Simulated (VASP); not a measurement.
Level of theory: PBE GGA, VASP's PBE PAW potentials (set 64) (plane waves; VASP 6.6.1).

The input files of a VASP run:

**INCAR**
```
SYSTEM = Pt(210) slab
PREC = Normal
ENCUT = 400
EDIFF = 1E-6
NELM = 100
ALGO = Normal
LREAL = .FALSE.
LASPH = .TRUE.
ISMEAR = 1
SIGMA = 0.1
GGA = PE
LMAXMIX = 6
LWAVE = .FALSE.
LCHARG = .FALSE.
NELMIN = 4
LDIPOL = .TRUE.
IDIPOL = 3
DIPOL = 0.5 0.5 0.5
LVHAR = .TRUE.
LORBIT = 11
```

KPOINTS:
```
Automatic mesh
0
Gamma
8 8 1
0 0 0
```

File POSCAR:
```
Pt(210) slab
51.6452490
  0.0940691407   0.0000000000   0.0000000000
  0.0627127670   0.0701149954   0.0000000000
  0.0000000000   0.0000000000   0.4999999959
Pt
12
Cartesian
  0.0542488215   0.0242608087   0.1593589261
  0.1021573386   0.0456861473   0.1714211728
  0.1502283779   0.0671841680   0.1882908507
  0.0389711942   0.0174284466   0.2079572831
  0.0858001391   0.0383709858   0.2238901975
  0.1332418629   0.0595875681   0.2416093770
  0.0235400448   0.0105274273   0.2583906190
  0.0709817686   0.0317440096   0.2761097984
  0.1178107135   0.0526865488   0.2920427129
  0.0065535298   0.0029308274   0.3117091453
  0.0546245691   0.0244288481   0.3285788232
  0.1025330862   0.0458541867   0.3406410698
```

POTCAR, in this order: Pt (PBE.64 set). Program: vasp_std. Read from the step before: WAVECAR.

The run wrote:

**OSZICAR**
```
       N       E                     dE             d eps       ncg     rms          rms(c)
DAV:   1    -0.690256569686E+02   -0.69026E+02   -0.41017E-02  3888   0.879E-01    0.118E+00
DAV:   2    -0.694045896757E+02   -0.37893E+00   -0.17860E+00  3848   0.605E+00    0.657E+00
DAV:   3    -0.690129257663E+02    0.39166E+00   -0.10565E+00  4248   0.504E+00    0.349E-01
DAV:   4    -0.690136925761E+02   -0.76681E-03   -0.15384E-02  3320   0.485E-01    0.145E-01
DAV:   5    -0.690136953599E+02   -0.27838E-05   -0.52986E-04  3528   0.121E-01    0.878E-02
DAV:   6    -0.690136867972E+02    0.85627E-05   -0.65297E-05  3608   0.430E-02    0.752E-02
DAV:   7    -0.690136828558E+02    0.39414E-05   -0.20336E-05  3344   0.267E-02    0.626E-02
DAV:   8    -0.690136640748E+02    0.18781E-04   -0.47985E-05  3480   0.328E-02    0.178E-02
DAV:   9    -0.690136626972E+02    0.13776E-05   -0.78298E-06  2976   0.137E-02    0.854E-03
DAV:  10    -0.690136627334E+02   -0.36202E-07   -0.17678E-06  1864   0.681E-03
   1 F= -.69013663E+02 E0= -.69012146E+02  d E =-.455035E-02
```

### OUTCAR
```
------------------------ aborting loop because EDIFF is reached ----------------------------------------
  FORCE on cell =-STRESS in cart. coord.  units (eV):
  Direction    XX          YY          ZZ          XY          YZ          ZX
  --------------------------------------------------------------------------------------
  Total       -7.8765906     -4.7503113     -0.6146849     -1.7476433     -0.0734505     -0.1642377
  in kB      -27.7798338    -16.7538043     -2.1679233     -6.1637379     -0.2590516     -0.5792477
  external PRESSURE =     -15.5671871 kB  Pullay stress =       0.0000000 kB
  volume of cell :      454.28
      direct lattice vectors                 reciprocal lattice vectors
     4.858224195  0.000000000  0.000000000     0.205836528 -0.184105813  0.000000000
     3.238816467  3.621106395  0.000000000     0.000000000  0.276158690  0.000000000
     0.000000000  0.000000000 25.822624291     0.000000000  0.000000000  0.038725731
 POSITION                                       TOTAL-FORCE (eV/Angst)
 -----------------------------------------------------------------------------------
      2.80169      1.25296      8.23013         0.019415      0.008683      0.015122
      5.27594      2.35947      8.85309        -0.004950     -0.002214      0.028833
      7.75858      3.46974      9.72433        -0.006175     -0.002762      0.008631
      2.01268      0.90010     10.74001         0.014486      0.006478      0.007637
      4.43117      1.98168     11.56287        -0.002808     -0.001256      0.001472
      6.88131      3.07741     12.47798         0.010642      0.004759      0.001204
      1.21573      0.54369     13.34465        -0.010642     -0.004759     -0.001204
      3.66587      1.63943     14.25976         0.002808      0.001256     -0.001472
      6.08436      2.72101     15.08262        -0.014486     -0.006478     -0.007637
      0.33846      0.15136     16.09830         0.006175      0.002762     -0.008631
      2.82110      1.26163     16.96954         0.004950      0.002214     -0.028833
      5.29535      2.36815     17.59249        -0.019415     -0.008683     -0.015122
 -----------------------------------------------------------------------------------
    total drift:                                0.000000      0.000000      0.000000
  FREE ENERGIE OF THE ION-ELECTRON SYSTEM (eV)
  ---------------------------------------------------
  free  energy   TOTEN  =       -69.0136627334 eV

  energy  without entropy=      -69.0091123793  energy(sigma->0) =      -69.01214595

 total charge

# of ion       s       p       d       tot
------------------------------------------
    1        0.642   0.361   8.081   9.084
    2        0.628   0.453   8.000   9.081
    3        0.631   0.532   8.005   9.168
    4        0.623   0.570   8.019   9.211
    5        0.617   0.554   8.022   9.193
    6        0.621   0.567   8.012   9.200
    7        0.621   0.567   8.012   9.200
    8        0.617   0.554   8.022   9.193
    9        0.623   0.570   8.019   9.211
   10        0.631   0.532   8.005   9.168
   11        0.628   0.453   8.000   9.081
   12        0.642   0.361   8.081   9.084
--------------------------------------------------
tot          7.524   6.070  96.279 109.873
```
(Selected blocks of OUTCAR.)

The cell is a thin slab with vacuum, built from Pt (fcc): (210) face.
